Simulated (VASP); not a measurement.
Method: PBE GGA with D3 dispersion (zero damping), VASP's PBE PAW potentials (set 64) (plane waves; VASP).

VASP input:

File KPOINTS:
```
kpoints
0
Gamma
 7 7 4
0 0 0
```

POSCAR:
```
HfS2
1.0
  1.8451998991  -3.1959797573   0.0000000000
  1.8451998991   3.1959797573   0.0000000000
  0.0000000000   0.0000000000   5.9733082456
Hf S
1 2
Cartesian
  0.0000000000   0.0000000000   5.9733082456
  1.8451998991   1.0653287164   1.4779896648
  1.8451998991  -1.0653287164   4.4953185808
```

INCAR:
```
# general
SYSTEM   =  HfS2
PREC     =  Accurate
ENCUT    =  520
LREAL    =  .FALSE.
LASPH    =  .TRUE.

# electronic loop
EDIFF    =  1E-7
NELM     =  100
ALGO     =  Normal
LMAXMIX  =  6

# smearing
ISMEAR   =  0
SIGMA    =  0.05

# functional
GGA      =  PE
IVDW     =  11

# ions
IBRION   =  2
NSW      =  30
ISIF     =  4
EDIFFG   =  -0.01

# output
LWAVE    =  .FALSE.
LCHARG   =  .FALSE.
```

POTCAR, in this order: Hf_pv S (PBE.64 set). Program: vasp_std.

The resulting files:

**OUTCAR**
```
 ion  position               nearest neighbor table
   1  0.000  0.000  0.000-   2 2.59   3 2.59   3 2.59   2 2.59   3 2.59   2 2.59
   2  0.333  0.667  0.247-   1 2.59   1 2.59   1 2.59
   3  0.667  0.333  0.753-   1 2.59   1 2.59   1 2.59
  LATTYP: Found a hexagonal cell.
 ALAT       =     3.6903996094
 C/A-ratio  =     1.6186074349
 Subroutine PRICEL returns:
 Original cell was already a primitive cell.
 Subroutine GETGRP returns: Found 12 space group operations
The static configuration has the point symmetry D_3d.
The dynamic configuration has the point symmetry D_3d.
 Subroutine INISYM returns: Found 12 space group operations
 Subroutine IBZKPT returns following result:
 Found     28 irreducible k-points:

 Following reciprocal coordinates:
            Coordinates               Weight
  0.000000  0.000000  0.000000      1.000000
  0.142857  0.000000  0.000000      6.000000
  0.285714  0.000000  0.000000      6.000000
  0.428571 -0.000000  0.000000      6.000000
  0.142857  0.142857  0.000000      6.000000
  0.285714  0.142857  0.000000     12.000000
  0.428571  0.142857  0.000000      6.000000
  0.285714  0.285714  0.000000      6.000000
  0.000000  0.000000  0.250000      2.000000
  0.142857  0.000000  0.250000      6.000000
  0.000000  0.142857  0.250000      6.000000
  0.285714  0.000000  0.250000      6.000000
  0.000000  0.285714  0.250000      6.000000
  0.428571 -0.000000  0.250000      6.000000
 -0.000000  0.428571  0.250000      6.000000
  0.142857  0.142857  0.250000     12.000000
  0.285714  0.142857  0.250000     12.000000
 -0.142857  0.428571  0.250000     12.000000
  0.428571  0.142857  0.250000     12.000000
  0.285714  0.285714  0.250000     12.000000
  0.000000  0.000000  0.500000      1.000000
  0.142857  0.000000  0.500000      6.000000
  0.285714  0.000000  0.500000      6.000000
  0.428571 -0.000000  0.500000      6.000000
  0.142857  0.142857  0.500000      6.000000
  0.285714  0.142857  0.500000     12.000000
  0.428571  0.142857  0.500000      6.000000
  0.285714  0.285714  0.500000      6.000000
   k-points           NKPTS =     28   k-points in BZ     NKDIM =     28   number of bands    NBANDS=     15
   number of dos      NEDOS =    301   number of ions     NIONS =      3
   total plane-waves  NPLWV =  37632
   dimension x,y,z NGX =    28 NGY =   28 NGZ =   48
   dimension x,y,z NGXF=    56 NGYF=   56 NGZF=   96
   ions per type =               1   2
   PREC   = accura    normal or accurate (medium, high low for compatibility)
   ISTART =      0    job   : 0-new  1-cont  2-samecut
   ICHARG =      2    charge: 1-file 2-atom 10-const
   ISPIN  =      1    spin polarized calculation?
   LNONCOLLINEAR =      F non collinear calculations
   LSORBIT =      F    spin-orbit coupling
   INIWAV =      1    electr: 0-lowe 1-rand  2-diag
   ENCUT  =  520.0 eV  38.22 Ry    6.18 a.u.   6.86  6.86 11.11*2*pi/ulx,y,z
   NELM   =    100;   NELMIN=  2; NELMDL= -5     # of ELM steps
   EDIFF  = 0.1E-06   stopping-criterion for ELM
   LREAL  =      F    real-space projection
   NLSPLINE    = F    spline interpolate recip. space projectors
   LMAXMIX     =    6 max onsite mixed and CHGCAR
   VOSKOWN=      0    Vosko Wilk Nusair interpolation
   EDIFFG = -.1E-01   stopping-criterion for IOM
   NSW    =     30    number of steps for IOM
   NBLOCK =      1;   KBLOCK =     30    inner block; outer block
   IBRION =      2    ionic relax: 0-MD 1-quasi-New 2-CG
   NFREE  =      1    steps in history (QN), initial steepest desc. (CG)
   ISIF   =      4    stress and relaxation
   ISYM   =      2    0-nonsym 1-usesym 2-fastsym
   TEIN   =    0.0    initial temperature
   TEBEG  =    0.0;   TEEND  =   0.0 temperature during run
...
```

OSZICAR:
```
       N       E                     dE             d eps       ncg     rms          rms(c)
DAV:   1     0.957359052143E+02    0.95736E+02   -0.11120E+04   848   0.130E+03
DAV:   2    -0.188443303791E+02   -0.11458E+03   -0.11187E+03  1121   0.254E+02
DAV:   3    -0.247646655162E+02   -0.59203E+01   -0.59115E+01  1155   0.530E+01
DAV:   4    -0.248340906626E+02   -0.69425E-01   -0.69402E-01  1164   0.677E+00
DAV:   5    -0.248356860483E+02   -0.15954E-02   -0.15949E-02  1198   0.917E-01    0.443E+01
DAV:   6    -0.229525877882E+02    0.18831E+01   -0.67016E+00  1008   0.124E+01    0.347E+01
DAV:   7    -0.228822542259E+02    0.70334E-01   -0.14303E+00  1162   0.763E+00    0.562E+00
DAV:   8    -0.228571438818E+02    0.25110E-01   -0.15478E-01  1043   0.252E+00    0.145E+00
DAV:   9    -0.228528171723E+02    0.43267E-02   -0.24656E-02  1141   0.101E+00    0.603E-01
DAV:  10    -0.228529526985E+02   -0.13553E-03   -0.31245E-03  1162   0.332E-01    0.246E-01
DAV:  11    -0.228530075303E+02   -0.54832E-04   -0.14227E-04  1194   0.884E-02    0.238E-01
DAV:  12    -0.228530021567E+02    0.53735E-05   -0.43220E-05  1131   0.362E-02    0.146E-02
DAV:  13    -0.228530050489E+02   -0.28922E-05   -0.66571E-06  1141   0.164E-02    0.138E-02
DAV:  14    -0.228530051264E+02   -0.77482E-07   -0.71197E-07  1162   0.577E-03
   1 F= -.23461962E+02 E0= -.23461962E+02  d E =-.234620E+02
       N       E                     dE             d eps       ncg     rms          rms(c)
DAV:   1    -0.228825212205E+02   -0.29516E-01   -0.26427E+00   840   0.870E+00    0.198E+00
DAV:   2    -0.228895941415E+02   -0.70729E-02   -0.13015E-01   945   0.225E+00    0.113E+00
DAV:   3    -0.228889328492E+02    0.66129E-03   -0.34876E-03  1174   0.400E-01    0.524E-01
DAV:   4    -0.228887263495E+02    0.20650E-03   -0.12445E-03   980   0.193E-01    0.197E-01
DAV:   5    -0.228887398974E+02   -0.13548E-04   -0.10383E-04  1176   0.656E-02    0.691E-02
DAV:   6    -0.228887314393E+02    0.84581E-05   -0.27604E-05   994   0.291E-02    0.254E-02
DAV:   7    -0.228887311875E+02    0.25177E-06   -0.87771E-06  1113   0.161E-02    0.835E-03
DAV:   8    -0.228887312097E+02   -0.22190E-07   -0.12625E-06  1050   0.676E-03    0.203E-03
DAV:   9    -0.228887311654E+02    0.44359E-07   -0.57514E-08   721   0.180E-03
   2 F= -.23495467E+02 E0= -.23495467E+02  d E =-.335046E-01
       N       E                     dE             d eps       ncg     rms          rms(c)
DAV:   1    -0.228974892666E+02   -0.87581E-02   -0.24721E+00   840   0.842E+00    0.197E+00
DAV:   2    -0.229038578671E+02   -0.63686E-02   -0.11991E-01   938   0.218E+00    0.111E+00
DAV:   3    -0.229031884714E+02    0.66940E-03   -0.34560E-03  1167   0.397E-01    0.496E-01
DAV:   4    -0.229030121701E+02    0.17630E-03   -0.10902E-03   973   0.182E-01    0.184E-01
DAV:   5    -0.229030229014E+02   -0.10731E-04   -0.81336E-05  1162   0.593E-02    0.617E-02
DAV:   6    -0.229030161992E+02    0.67022E-05   -0.25011E-05   973   0.278E-02    0.234E-02
DAV:   7    -0.229030161862E+02    0.13037E-07   -0.60461E-06  1092   0.136E-02    0.832E-03
DAV:   8    -0.229030162144E+02   -0.28185E-07   -0.99832E-07  1050   0.592E-03
   3 F= -.23506990E+02 E0= -.23506990E+02  d E =-.450283E-01
       N       E                     dE             d eps       ncg     rms          rms(c)
DAV:   1    -0.229292579805E+02   -0.26242E-01   -0.10961E+00   840   0.720E+00    0.120E+00
DAV:   2    -0.229142316011E+02    0.15026E-01   -0.59064E-02  1085   0.163E+00    0.531E-01
DAV:   3    -0.229119084129E+02    0.23232E-02   -0.61551E-03  1071   0.448E-01    0.249E-01
DAV:   4    -0.229113688276E+02    0.53959E-03   -0.10661E-03  1082   0.199E-01    0.145E-01
DAV:   5    -0.229112415220E+02    0.12731E-03   -0.35390E-04  1050   0.114E-01    0.634E-02
DAV:   6    -0.229112510919E+02   -0.95699E-05   -0.35677E-05  1057   0.412E-02    0.297E-02
DAV:   7    -0.229112540284E+02   -0.29366E-05   -0.78898E-06  1044   0.162E-02    0.118E-02
DAV:   8    -0.229112546613E+02   -0.63281E-06   -0.10193E-06  1050   0.659E-03    0.432E-03
DAV:   9    -0.229112548840E+02   -0.22270E-06   -0.53460E-07   896   0.489E-03    0.111E-03
DAV:  10    -0.229112548914E+02   -0.74078E-08   -0.32158E-08   539   0.125E-03
   4 F= -.23513459E+02 E0= -.23513459E+02  d E =-.646833E-02
       N       E                     dE             d eps       ncg     rms          rms(c)
DAV:   1    -0.229249791013E+02   -0.13724E-01   -0.64588E-01   840   0.553E+00    0.918E-01
DAV:   2    -0.229160043841E+02    0.89747E-02   -0.35183E-02  1092   0.126E+00    0.405E-01
DAV:   3    -0.229146408556E+02    0.13635E-02   -0.36052E-03  1093   0.344E-01    0.190E-01
DAV:   4    -0.229143168075E+02    0.32405E-03   -0.62666E-04  1089   0.152E-01    0.110E-01
DAV:   5    -0.229142389696E+02    0.77838E-04   -0.21139E-04  1050   0.881E-02    0.482E-02
DAV:   6    -0.229142445898E+02   -0.56203E-05   -0.21230E-05  1050   0.321E-02    0.228E-02
DAV:   7    -0.229142463370E+02   -0.17472E-05   -0.47403E-06  1036   0.126E-02    0.897E-03
DAV:   8    -0.229142467333E+02   -0.39624E-06   -0.59450E-07  1043   0.509E-03    0.332E-03
DAV:   9    -0.229142468604E+02   -0.12716E-06   -0.32115E-07   860   0.382E-03    0.865E-04
DAV:  10    -0.229142468649E+02   -0.44749E-08   -0.19466E-08   462   0.979E-04
   5 F= -.23515029E+02 E0= -.23515029E+02  d E =-.803877E-02
       N       E                     dE             d eps       ncg     rms          rms(c)
DAV:   1    -0.229143364884E+02   -0.89628E-04   -0.13561E-03   840   0.253E-01    0.417E-02
DAV:   2    -0.229143175911E+02    0.18897E-04   -0.73482E-05  1092   0.579E-02    0.184E-02
DAV:   3    -0.229143148908E+02    0.27003E-05   -0.77688E-06  1085   0.159E-02    0.866E-03
DAV:   4    -0.229143143444E+02    0.54642E-06   -0.13037E-06  1082   0.693E-03    0.508E-03
DAV:   5    -0.229143142007E+02    0.14366E-06   -0.44464E-07  1001   0.401E-03    0.220E-03
DAV:   6    -0.229143141922E+02    0.85220E-08   -0.38919E-08   441   0.148E-03
   6 F= -.23515030E+02 E0= -.23515030E+02  d E =-.803993E-02
       N       E                     dE             d eps       ncg     rms          rms(c)
DAV:   1    -0.229144123565E+02   -0.98156E-04   -0.20404E-03   840   0.241E-01    0.568E-02
DAV:   2    -0.229144174958E+02   -0.51392E-05   -0.96281E-05   945   0.622E-02    0.320E-02
DAV:   3    -0.229144171910E+02    0.30478E-06   -0.31875E-06  1115   0.119E-02    0.126E-02
DAV:   4    -0.229144173334E+02   -0.14244E-06   -0.73501E-07  1015   0.480E-03    0.464E-03
DAV:   5    -0.229144174098E+02   -0.76405E-07   -0.34567E-08   441   0.139E-03
   7 F= -.23515042E+02 E0= -.23515042E+02  d E =-.120027E-04
```

### OUTCAR
```
------------------------ aborting loop because EDIFF is reached ----------------------------------------
 Edisp (eV)   -0.60062
  FORCE on cell =-STRESS in cart. coord.  units (eV):
  Direction    XX          YY          ZZ          XY          YZ          ZX
  --------------------------------------------------------------------------------------
  Total      -0.49217    -0.49217    -0.49978     0.00000     0.00000    -0.00000
  in kB     -11.19276   -11.19276   -11.36562     0.00000     0.00000    -0.00000
  external pressure =      -11.25 kB  Pullay stress =        0.00 kB
  volume of cell :       70.45
      direct lattice vectors                 reciprocal lattice vectors
     1.820416066 -3.153052958 -0.000000000     0.274662485 -0.158576468  0.000000000
     1.820416066  3.153052958  0.000000000     0.274662485  0.158576468  0.000000000
    -0.000000000 -0.000000000  6.137061055     0.000000000 -0.000000000  0.162944444
  FREE ENERGIE OF THE ION-ELECTRON SYSTEM (eV)
  ---------------------------------------------------
  free  energy   TOTEN  =       -23.5150422779 eV

  energy  without entropy=      -23.5150422779  energy(sigma->0) =      -23.51504228

 reached required accuracy - stopping structural energy minimisation
```
(Selected blocks of OUTCAR.)

CONTCAR:
```
HfS2
   1.00000000000000
     1.8204160658892281   -3.1530529579731885   -0.0000000000000000
     1.8204160658892281    3.1530529579731885    0.0000000000000000
    -0.0000000000000000   -0.0000000000000000    6.1370610547124844
  Hf              S
     1     2
Direct
     0.0000000000000000    0.0000000000000000    0.0000000000000000
     0.3333330000000032    0.6666669999999968    0.2355864319485252
     0.6666669999999968    0.3333330000000032    0.7644135680514749
```

The compound is HfS2 in the 1T layered structure. This cell is one point of a volume scan, at 1.06 of the reference volume. Symmetry was kept, so distortions that lower it aren't found.
